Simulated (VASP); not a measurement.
Calculation: PBEsol GGA, VASP's PBE PAW potentials (set 64) (plane waves; VASP).

The input files of a VASP run:

**INCAR**
```
! general
SYSTEM =SrTe
PREC   =Accurate
ENCUT  =500   ! plane-wave cut-off (eV)
LREAL  =.False.   ! projection in real space or not
LASPH  =.True.

! electronic loop
EDIFF  =1E-6
NELM   =100   ! most electronic steps
ALGO   =Normal
LMAXMIX=4

! smearing
ISMEAR =1
SIGMA  =0.1   ! width (eV)

! functional
GGA    =PS

! ions
IBRION =2
NSW    =40
ISIF   =3   ! ions, shape and volume
EDIFFG =-0.02   ! ionic stop
PSTRESS=300

! output
LWAVE  =.False.
LCHARG =.False.
```

**KPOINTS**
```
Automatic
0
Gamma
 10 10 10
0 0 0
```

POSCAR:
```
SrTe
1
    3.6587190127     0.0000000000     0.0000000000
    0.0000000000     3.6587190127     0.0000000000
    0.0000000000     0.0000000000     3.6587190127
Sr Te
1 1
Direct
  0.0000000000   0.0000000000   0.0000000000
  0.5000000000   0.5000000000   0.5000000000
```

POTCAR, in this order: Sr_sv Te (PBE.64 set). Program: vasp_std.

What VASP printed:

OSZICAR:
```
       N       E                     dE             d eps       ncg     rms          rms(c)
DAV:   1     0.682981104707E+02    0.68298E+02   -0.75490E+03  1344   0.120E+03
DAV:   2    -0.413667829911E+01   -0.72435E+02   -0.67909E+02  1624   0.213E+02
DAV:   3    -0.759019172826E+01   -0.34535E+01   -0.33922E+01  1828   0.417E+01
DAV:   4    -0.771799173119E+01   -0.12780E+00   -0.12770E+00  1916   0.770E+00
DAV:   5    -0.772057560810E+01   -0.25839E-02   -0.25838E-02  1860   0.100E+00    0.246E+01
DAV:   6    -0.764320278995E+01    0.77373E-01   -0.91238E-02  1660   0.215E+00    0.151E+01
DAV:   7    -0.762706225086E+01    0.16141E-01   -0.12135E-01  1976   0.277E+00    0.526E-01
DAV:   8    -0.762504920293E+01    0.20130E-02   -0.12558E-02  1656   0.734E-01    0.214E-01
DAV:   9    -0.762518434234E+01   -0.13514E-03   -0.65059E-04  1716   0.178E-01    0.819E-02
DAV:  10    -0.762518163845E+01    0.27039E-05   -0.45106E-05  1660   0.431E-02    0.286E-02
DAV:  11    -0.762518637611E+01   -0.47377E-05   -0.42654E-06  1656   0.183E-02    0.139E-02
DAV:  12    -0.762518618790E+01    0.18822E-06   -0.16578E-07  1088   0.359E-03
   1 F= 0.15454158E+01 E0= 0.15454345E+01  d E =0.154542E+01
       N       E                     dE             d eps       ncg     rms          rms(c)
DAV:   1    -0.933487569581E+01   -0.17097E+01   -0.95711E+01  1632   0.820E+01    0.339E+01
DAV:   2    -0.617044140797E+01    0.31644E+01   -0.51642E+00  1620   0.231E+01    0.874E+00
DAV:   3    -0.527431754830E+01    0.89612E+00   -0.29575E+00  2280   0.120E+01    0.282E+00
DAV:   4    -0.530648095157E+01   -0.32163E-01   -0.16236E-01  2076   0.259E+00    0.230E+00
DAV:   5    -0.535078256434E+01   -0.44302E-01   -0.85200E-02  2108   0.163E+00    0.618E-01
DAV:   6    -0.535641977210E+01   -0.56372E-02   -0.15203E-02  2184   0.865E-01    0.426E-01
DAV:   7    -0.535635624994E+01    0.63522E-04   -0.31212E-04  1676   0.139E-01    0.234E-01
DAV:   8    -0.535631660550E+01    0.39644E-04   -0.19694E-04  2072   0.754E-02    0.250E-02
DAV:   9    -0.535631735330E+01   -0.74780E-06   -0.22420E-06  1532   0.154E-02
   2 F= 0.19341137E+01 E0= 0.19340881E+01  d E =0.388698E+00
       N       E                     dE             d eps       ncg     rms          rms(c)
DAV:   1    -0.845379882180E+01   -0.30975E+01   -0.36630E+01  1476   0.524E+01    0.194E+01
DAV:   2    -0.762536273468E+01    0.82844E+00   -0.41508E+00  2064   0.151E+01    0.966E+00
DAV:   3    -0.719904097386E+01    0.42632E+00   -0.49073E-01  2156   0.482E+00    0.964E+00
DAV:   4    -0.709877181496E+01    0.10027E+00   -0.27362E-01  2112   0.317E+00    0.487E+00
DAV:   5    -0.709173450389E+01    0.70373E-02   -0.19366E-01  2176   0.266E+00    0.446E-01
DAV:   6    -0.709300713684E+01   -0.12726E-02   -0.25964E-03  1576   0.443E-01    0.233E-01
DAV:   7    -0.709347280137E+01   -0.46566E-03   -0.15561E-03  2132   0.235E-01    0.455E-02
DAV:   8    -0.709345249248E+01    0.20309E-04   -0.52149E-05  2324   0.535E-02    0.371E-02
DAV:   9    -0.709345110272E+01    0.13898E-05   -0.18597E-06  1344   0.113E-02    0.198E-02
DAV:  10    -0.709345149993E+01   -0.39720E-06   -0.65419E-06  2028   0.105E-02
   3 F= 0.14252623E+01 E0= 0.14252212E+01  d E =-.120154E+00
       N       E                     dE             d eps       ncg     rms          rms(c)
DAV:   1    -0.706498072082E+01    0.28470E-01   -0.20170E-02  1516   0.119E+00    0.295E-01
DAV:   2    -0.706440509150E+01    0.57563E-03   -0.16766E-03  1748   0.366E-01    0.162E-01
DAV:   3    -0.706417357523E+01    0.23152E-03   -0.45736E-04  2352   0.155E-01    0.115E-01
DAV:   4    -0.706417455771E+01   -0.98249E-06   -0.59137E-05  2064   0.468E-02    0.509E-02
DAV:   5    -0.706418340514E+01   -0.88474E-05   -0.32696E-05  2148   0.327E-02    0.926E-03
DAV:   6    -0.706418496977E+01   -0.15646E-05   -0.88694E-07  1140   0.880E-03    0.296E-03
DAV:   7    -0.706418508932E+01   -0.11955E-06   -0.24348E-07   732   0.369E-03
   4 F= 0.14249350E+01 E0= 0.14249052E+01  d E =-.120481E+00
```

**OUTCAR**
```
------------------------ aborting loop because EDIFF is reached ----------------------------------------
  FORCE on cell =-STRESS in cart. coord.  units (eV):
  Direction    XX          YY          ZZ          XY          YZ          ZX
  --------------------------------------------------------------------------------------
  Total        8.4676548      8.4676548      8.4676548     -0.0000000     -0.0000000      0.0000000
  in kB      299.2414309    299.2414309    299.2414309     -0.0000000     -0.0000000      0.0000000
  external PRESSURE =      -0.7585691 kB  Pullay stress =     300.0000000 kB
  volume of cell :       45.34
      direct lattice vectors                 reciprocal lattice vectors
     3.565748174  0.000000000 -0.000000000     0.280446053 -0.000000000  0.000000000
     0.000000000  3.565748174  0.000000000    -0.000000000  0.280446053  0.000000000
    -0.000000000 -0.000000000  3.565748174     0.000000000 -0.000000000  0.280446053
 POSITION                                       TOTAL-FORCE (eV/Angst)
 -----------------------------------------------------------------------------------
      0.00000      0.00000      0.00000        -0.000000     -0.000000      0.000000
      1.78287      1.78287      1.78287         0.000000      0.000000      0.000000
 -----------------------------------------------------------------------------------
    total drift:                               -0.000000      0.000000     -0.000000
  FREE ENERGIE OF THE ION-ELECTRON SYSTEM (eV)
  ---------------------------------------------------
  free  energy   TOTEN  =        -7.0641850893 eV

  energy  without entropy=       -7.0642743833  energy(sigma->0) =       -7.06421485
  enthalpy is  TOTEN    =         1.4249350069 eV   P V=        8.4891200962

 reached required accuracy - stopping structural energy minimisation
```
(Selected blocks of OUTCAR.)

CONTCAR:
```
SrTe
   1.00000000000000
     3.5657481736207672    0.0000000000000000   -0.0000000000000000
     0.0000000000000000    3.5657481736207672    0.0000000000000000
    -0.0000000000000000   -0.0000000000000000    3.5657481736207672
  Sr              Te
     1     1
Direct
     0.0000000000000000    0.0000000000000000    0.0000000000000000
     0.5000000000000000    0.5000000000000000    0.5000000000000000
```

Energy and stress use the plane-wave basis of the starting cell.

The structure was generated: SrTe was put into the CsCl type type (Pm-3m), which need not be its known phase. This run relaxes it under an external pressure of 30 GPa. Symmetry was kept, so distortions that lower it aren't found.
